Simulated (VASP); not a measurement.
OSZICAR of a VASP run on Mg₃Sb₂ (a-la2o3):

File OSZICAR:
```
       N       E                     dE             d eps       ncg     rms          rms(c)
DAV:   1     0.105195707282E+03    0.10520E+03   -0.56544E+03   408   0.117E+03
DAV:   2     0.304660920582E+02   -0.74730E+02   -0.68379E+02   516   0.228E+02
DAV:   3     0.213344315089E+02   -0.91317E+01   -0.84826E+01   656   0.859E+01
DAV:   4     0.209969895346E+02   -0.33744E+00   -0.33642E+00   556   0.183E+01
DAV:   5     0.209819150472E+02   -0.15074E-01   -0.15066E-01   656   0.447E+00    0.417E+00
DAV:   6     0.191068521969E+02   -0.18751E+01   -0.11700E+01   408   0.469E+01    0.321E+00
DAV:   7     0.181907651359E+02   -0.91609E+00   -0.19754E+00   424   0.148E+01    0.796E-01
DAV:   8     0.182879516146E+02    0.97186E-01   -0.58504E-01   420   0.819E+00    0.118E+00
DAV:   9     0.181042378414E+02   -0.18371E+00   -0.26862E-01   416   0.631E+00    0.122E-01
DAV:  10     0.180788632606E+02   -0.25375E-01   -0.32659E-02   456   0.167E+00    0.621E-02
DAV:  11     0.180793806849E+02    0.51742E-03   -0.37323E-03   456   0.815E-01    0.954E-02
DAV:  12     0.180780747968E+02   -0.13059E-02   -0.26335E-03   420   0.661E-01    0.823E-03
DAV:  13     0.180778488953E+02   -0.22590E-03   -0.85752E-05   512   0.123E-01    0.631E-03
DAV:  14     0.180777911324E+02   -0.57763E-04   -0.82892E-05   440   0.904E-02    0.413E-03
DAV:  15     0.180777787994E+02   -0.12333E-04   -0.19103E-05   444   0.625E-02    0.361E-03
DAV:  16     0.180777817983E+02    0.29990E-05   -0.73803E-06   440   0.418E-02    0.996E-04
DAV:  17     0.180777771815E+02   -0.46168E-05   -0.54830E-06   440   0.347E-02    0.345E-04
DAV:  18     0.180777763580E+02   -0.82349E-06   -0.21943E-07   372   0.714E-03    0.154E-04
DAV:  19     0.180777763343E+02   -0.23715E-07   -0.30276E-08   264   0.155E-03
   1 F= 0.18077776E+02 E0= 0.18077777E+02  d E =0.180778E+02
       N       E                     dE             d eps       ncg     rms          rms(c)
DAV:   1     0.180761916405E+02   -0.15847E-02   -0.28577E-02   440   0.107E+00    0.424E-02
DAV:   2     0.180760183562E+02   -0.17328E-03   -0.12757E-03   468   0.227E-01    0.218E-02
DAV:   3     0.180760282630E+02    0.99068E-05   -0.81809E-05   488   0.618E-02    0.821E-03
DAV:   4     0.180760302580E+02    0.19951E-05   -0.18563E-05   480   0.281E-02    0.350E-03
DAV:   5     0.180760296937E+02   -0.56436E-06   -0.39601E-06   448   0.187E-02    0.214E-03
DAV:   6     0.180760289612E+02   -0.73244E-06   -0.69432E-07   448   0.929E-03    0.111E-03
DAV:   7     0.180760290300E+02    0.68758E-07   -0.29438E-07   428   0.582E-03
   2 F= 0.18076029E+02 E0= 0.18076029E+02  d E =-.174730E-02
       N       E                     dE             d eps       ncg     rms          rms(c)
DAV:   1     0.180752084236E+02   -0.82054E-03   -0.23110E-01   436   0.305E+00    0.124E-01
DAV:   2     0.180738259549E+02   -0.13825E-02   -0.10352E-02   468   0.646E-01    0.621E-02
DAV:   3     0.180739149944E+02    0.89039E-04   -0.66120E-04   480   0.175E-01    0.238E-02
DAV:   4     0.180739377572E+02    0.22763E-04   -0.15495E-04   472   0.802E-02    0.948E-03
DAV:   5     0.180739350024E+02   -0.27548E-05   -0.33762E-05   436   0.540E-02    0.596E-03
DAV:   6     0.180739280287E+02   -0.69737E-05   -0.55390E-06   436   0.258E-02    0.312E-03
DAV:   7     0.180739291359E+02    0.11072E-05   -0.21491E-06   420   0.154E-02    0.882E-04
DAV:   8     0.180739277084E+02   -0.14275E-05   -0.14775E-06   420   0.129E-02    0.453E-04
DAV:   9     0.180739276160E+02   -0.92354E-07   -0.98365E-08   288   0.331E-03
   3 F= 0.18073928E+02 E0= 0.18073928E+02  d E =-.384872E-02
       N       E                     dE             d eps       ncg     rms          rms(c)
DAV:   1     0.180738099269E+02   -0.11778E-03   -0.32997E-03   472   0.342E-01    0.244E-02
DAV:   2     0.180738310722E+02    0.21145E-04   -0.16727E-04   456   0.867E-02    0.143E-02
DAV:   3     0.180738446052E+02    0.13533E-04   -0.54835E-05   488   0.417E-02    0.286E-03
DAV:   4     0.180738442875E+02   -0.31768E-06   -0.54409E-06   448   0.169E-02    0.136E-03
DAV:   5     0.180738441211E+02   -0.16642E-06   -0.11173E-06   460   0.807E-03    0.719E-04
DAV:   6     0.180738439814E+02   -0.13963E-06   -0.28589E-07   408   0.551E-03    0.344E-04
DAV:   7     0.180738439539E+02   -0.27502E-07   -0.95064E-08   240   0.351E-03
   4 F= 0.18073844E+02 E0= 0.18073844E+02  d E =-.836621E-04
```

Problem. Which electronic solver shows in the log?

Solution. It is blocked Davidson (ALGO = Normal, or the opening steps of other solvers). The INCAR had ALGO = Normal.

Problem. Can the final energy be trusted as converged?

Solution. Self-consistency was reached. It stopped with EDIFF = 1E-7, NELM = 100, NSW = 30 and EDIFFG = -0.01 after 4 ionic steps (revTPSS meta-GGA, plane waves, VASP's PBE PAW potentials (set 64)).

The compound is Mg3Sb2 in the a-la2o3 structure. This cell is one point of a volume scan, at 1.06 of the reference volume. Symmetry was kept, so distortions that lower it aren't found.
